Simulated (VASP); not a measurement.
# Nb5Si in VASP: single point with PBE

Aim: the single point of Nb5Si with PBE.

All numbers are computed with VASP 6.6.1; they aren't measurements. Logs are shortened: lines on timing, memory, paths and dates and some standing lists are left out, and cuts for length are marked.

## 1. The cell of the first run

The cell holds a slab with vacuum, 6 atoms: a = 3.300 Å, b = 3.300 Å, c = 25.600 Å, α = 90.00°, β = 90.00°, γ = 90.00°.

## 2. Single point, PBE

INCAR

```
PREC = Accurate
ENCUT = 520
EDIFF = 1E-7
ISMEAR = -1
SIGMA = 0.1
LREAL = F
LASPH = T
NELM = 80
ALGO = Normal
ISIF = 2
LWAVE = F
LCHARG = F
LDIPOL = T
IDIPOL = 3
DIPOL = 0.5 0.5 0.482
GGA = PE
NBANDS = 44
```

KPOINTS

```
Automatic mesh
0
Gamma
  8 8 1
```

POSCAR

```
Nb5Si
1.0
    3.3000000000      0.0000000000      0.0000000000
    0.0000000000      3.3000000000      0.0000000000
    0.0000000000      0.0000000000     25.6000000000
Nb Si
5 1
Direct
    0.0000000000      0.0000000000      0.3242187500
    0.5000000000      0.5000000000      0.3886718750
    0.0000000000      0.0000000000      0.4531250000
    0.5000000000      0.5000000000      0.5181209969
    0.0000000000      0.0000000000      0.5842004125
    0.5000000000      0.5000000000      0.6262228981
```

Potentials or basis: VASP PAW PBE potentials, release 64 (Nb_sv, Si).

Started as:

```
cat potpaw_PBE.64/Nb_sv/POTCAR potpaw_PBE.64/Si/POTCAR > POTCAR
mpirun -np 1 vasp_std > vasp.out
```

OUTCAR:

```text
PREC = Accurate
   ENCUT = 520
   EDIFF = 1E-7
   ISMEAR = -1
   LREAL = F
   LASPH = T
   NELM = 80
   ISIF = 2
   GGA = PE

 ion  position               nearest neighbor table
   1  0.000  0.000  0.324-   2 2.86   2 2.86   2 2.86   2 2.86
   2  0.500  0.500  0.389-   1 2.86   3 2.86   1 2.86   3 2.86   1 2.86   3 2.86   1 2.86   3 2.86

   3  0.000  0.000  0.453-   2 2.86   2 2.86   2 2.86   2 2.86   4 2.87   4 2.87   4 2.87   4 2.87

   4  0.500  0.500  0.518-   6 2.77   3 2.87   3 2.87   3 2.87   3 2.87   5 2.88   5 2.88   5 2.88
                             5 2.88
   5  0.000  0.000  0.584-   6 2.57   6 2.57   6 2.57   6 2.57   4 2.88   4 2.88   4 2.88   4 2.88

   6  0.500  0.500  0.626-   5 2.57   5 2.57   5 2.57   5 2.57   4 2.77

  LATTYP: Found a simple tetragonal cell.
 ALAT       =     3.3000000000
 C/A-ratio  =     7.7575757576

  Lattice vectors:

 A1 = (   3.3000000000,   0.0000000000,   0.0000000000)
 A2 = (   0.0000000000,   3.3000000000,   0.0000000000)
 A3 = (   0.0000000000,   0.0000000000,  25.6000000000)

Analysis of symmetry for initial positions (statically):
=====================================================================
 Subroutine PRICEL returns:
 Original cell was already a primitive cell.

 Routine SETGRP: Setting up the symmetry group for a
 simple tetragonal supercell.

 Subroutine GETGRP returns: Found  8 space group operations
 (whereof  8 operations were pure point group operations)
 out of a pool of 16 trial point group operations.

The static configuration has the point symmetry C_4v.

Analysis of symmetry for dynamics (positions and initial velocities):
=====================================================================
 Subroutine PRICEL returns:
 Original cell was already a primitive cell.

 Routine SETGRP: Setting up the symmetry group for a
 simple tetragonal supercell.

 Subroutine GETGRP returns: Found  8 space group operations
 (whereof  8 operations were pure point group operations)
 out of a pool of 16 trial point group operations.

The dynamic configuration has the point symmetry C_4v.

 Subroutine INISYM returns: Found  8 space group operations
 (whereof  8 operations are pure point group operations),
 and found     1 'primitive' translations

----------------------------------------------------------------------------------------

                                     Primitive cell

  volume of cell :     278.7840

[... 95 lines left out ...]
   TEBEG  =    0.0;   TEEND  =   0.0 temperature during run
   PSTRESS=    0.0 pullay stress
   NELECT =      69.0000    total number of electrons
   NUPDOWN=      -1.0000    fix difference up-down
   EMIN   =  10.00;   EMAX   =-10.00  energy-range for DOS
   EFERMI =   0.00;   METHOD = LEGACY
   ISMEAR =    -1;   SIGMA  =   0.10  broadening in eV -4-tet -1-fermi 0-gaus
   EFERMI_NEDOS =   21; number of points for ismear=-14 and -15
   IALGO  =     38    algorithm
   IMIX   =      4    mixing-type and parameters
     AMIX     =   0.40;   BMIX     =  1.00
     AMIX_MAG =   1.60;   BMIX_MAG =  1.00
  volume/ion in A,a.u.               =      46.46       313.55
  Fermi-wavevector in a.u.,A,eV,Ry     =   1.027863  1.942379 14.374588  1.056502
  Thomas-Fermi vector in A             =   2.161830
   LORBIT       =      0    0 simple, 1 ext, 2 COOP (PROOUT), +10 PAW based schemes
   GGA     = PE    functional components
   LHFCALC =     F    Hartree Fock is set to
   AEXX    =    0.0000 exact exchange contribution
   IVDW    =     0    specifies the selected vdW correction
   LEPSILON=     F    determine dielectric tensor
   LRPA    =     F    only Hartree local field effects (RPA)
 non-spin polarized calculation
  energy-cutoff  :      520.00
  volume of cell :      278.78
 maximum number of plane-waves:      7562
 NGX is ok and might be reduce to    28
   NGX = 13   NGY = 13   NGZ = 95

 dipolmoment           0.000000      0.000000     -0.312759 electrons x Angstroem

 number of electron      69.0000004 magnetization

 dipolmoment           0.000000      0.000000      0.046131 electrons x Angstroem

 Free energy of the ion-electron system (eV)
  ---------------------------------------------------
  ext. energy  EPLUGINS =         0.00000000
  ---------------------------------------------------
  free energy    TOTEN  =       -54.71055802 eV

  energy without entropy =      -54.47853231  energy(sigma->0) =      -54.59454516

 E-fermi :   1.6624     XC(G=0):  -5.4162

 val. band max:        1.6439665332   @ k =   0.3750   0.3750   0.0000
 cond. band min:       1.6775653711   @ k =   0.3750   0.0000   0.0000
 fundamental gap:      0.0335988378
 Fermi energy:         1.6623621842

 k-point     1 :       0.0000    0.0000    0.0000
  band No.  band energies     occupation
      1     -53.4385      2.00000
      2     -52.7998      2.00000
      3     -52.7276      2.00000
      4     -52.5904      2.00000
      5     -52.4579      2.00000
      6     -29.5872      2.00000
[... 694 lines left out ...]
     43       5.2181      0.00000
     44       5.3346      0.00000

------------------------ aborting loop because EDIFF is reached ----------------------------------------

 vacuum level on the upper side and lower side of the slab       (xc-potential included)         0.289        -0.470

  FORCE on cell =-STRESS in cart. coord.  units (eV):
  Direction    XX          YY          ZZ          XY          YZ          ZX
  --------------------------------------------------------------------------------------
  -------------------------------------------------------------------------------------
  Total       -0.2955481     -0.2955481     -2.0343456      0.0000000      0.0000000      0.0000000
  in kB       -1.6985211     -1.6985211    -11.6914256      0.0000000      0.0000000      0.0000000
  external PRESSURE =      -5.0294893 kB  Pullay stress =       0.0000000 kB

 VOLUME and BASIS-vectors are now :
 -----------------------------------------------------------------------------
  energy-cutoff  :      520.00
  volume of cell :      278.78
      direct lattice vectors                 reciprocal lattice vectors
     3.300000000  0.000000000  0.000000000     0.303030303  0.000000000  0.000000000
     0.000000000  3.300000000  0.000000000     0.000000000  0.303030303  0.000000000
     0.000000000  0.000000000 25.600000000     0.000000000  0.000000000  0.039062500

 POSITION                                       TOTAL-FORCE (eV/Angst)
 -----------------------------------------------------------------------------------
      0.00000      0.00000      8.30000         0.000000     -0.000000      0.985071
      1.65000      1.65000      9.95000         0.000000     -0.000000     -0.822468
      0.00000      0.00000     11.60000         0.000000     -0.000000     -0.148611
      1.65000      1.65000     13.26390         0.000000      0.000000      0.008870
      0.00000      0.00000     14.95553         0.000000     -0.000000     -0.010399
      1.65000      1.65000     16.03131         0.000000     -0.000000     -0.012463
 -----------------------------------------------------------------------------------
    total drift:                               -0.000000      0.000000     -0.000060

  FREE ENERGIE OF THE ION-ELECTRON SYSTEM (eV)
  ---------------------------------------------------
  free  energy   TOTEN  =       -54.7105580196 eV

  energy  without entropy=      -54.4785323061  energy(sigma->0) =      -54.59454516

 vacuum level on the upper side and lower side of the slab         6.092         5.310
```

OSZICAR:

```text
N       E                     dE             d eps       ncg     rms          rms(c)
DAV:   1     0.777974449479E+03    0.77797E+03   -0.37327E+04  1616   0.141E+03
DAV:   2     0.132006559949E+02   -0.76477E+03   -0.74782E+03  1744   0.562E+02
DAV:   3    -0.530658719923E+02   -0.66267E+02   -0.64944E+02  2128   0.114E+02
DAV:   4    -0.599993359552E+02   -0.69335E+01   -0.68614E+01  2328   0.339E+01
[... 24 lines left out ...]
DAV:  29    -0.547105565095E+02   -0.45252E-05   -0.43318E-07  1176   0.163E-03    0.245E-04
DAV:  30    -0.547105575482E+02   -0.10387E-05   -0.70669E-08  1096   0.842E-04    0.177E-04
DAV:  31    -0.547105578289E+02   -0.28075E-06   -0.12491E-08   920   0.780E-04    0.128E-04
DAV:  32    -0.547105579808E+02   -0.15181E-06   -0.92213E-09   904   0.518E-04    0.839E-05
DAV:  33    -0.547105580196E+02   -0.38835E-07   -0.50958E-09   840   0.449E-04
   1 F= -.54710558E+02 E0= -.54594545E+02  d E =-.232026E+00
```

stdout:

```text
POSCAR found type information on POSCAR NbSi
 POSCAR found :  2 types and       6 ions
 scaLAPACK will be used
 LDA part: xc-table for (Slater+PW92), standard interpolation
 POSCAR, INCAR and KPOINTS ok, starting setup
 FFT: planning ... GRIDC
 FFT: planning ... GRID_SOFT
 FFT: planning ... GRID
 WAVECAR not read
 entering main loop
```

It took 7.2 min on 1 thread of Intel Xeon Platinum 8375C at 2.90GHz (Ice Lake), shared host; peak memory 0.46 GiB.

Results:

```
Free energy   : -54.7106 eV
Largest force : 0.985 eV/Å
```

Forces on the atoms (eV/Å):
```
Nb   0.000  0.000  0.985
Nb   0.000  0.000 -0.822
Nb   0.000  0.000 -0.149
Nb   0.000  0.000  0.009
Nb   0.000  0.000 -0.010
Si   0.000  0.000 -0.012
```

Levels at points of the mesh, in eV from the Fermi level:
```csv
k point,band 31,band 32,band 33,band 34,band 35,band 36,band 37,band 38
"(0.00, 0.00, 0.00)",0.08,0.08,0.19,0.19,0.28,0.48,0.56,0.56
"(0.50, 0.00, 0.00)",-0.99,-0.60,-0.56,-0.39,0.20,0.34,0.39,1.38
"(0.50, 0.50, 0.00)",-1.61,-0.72,-0.72,-0.43,0.78,0.78,2.09,2.21
```
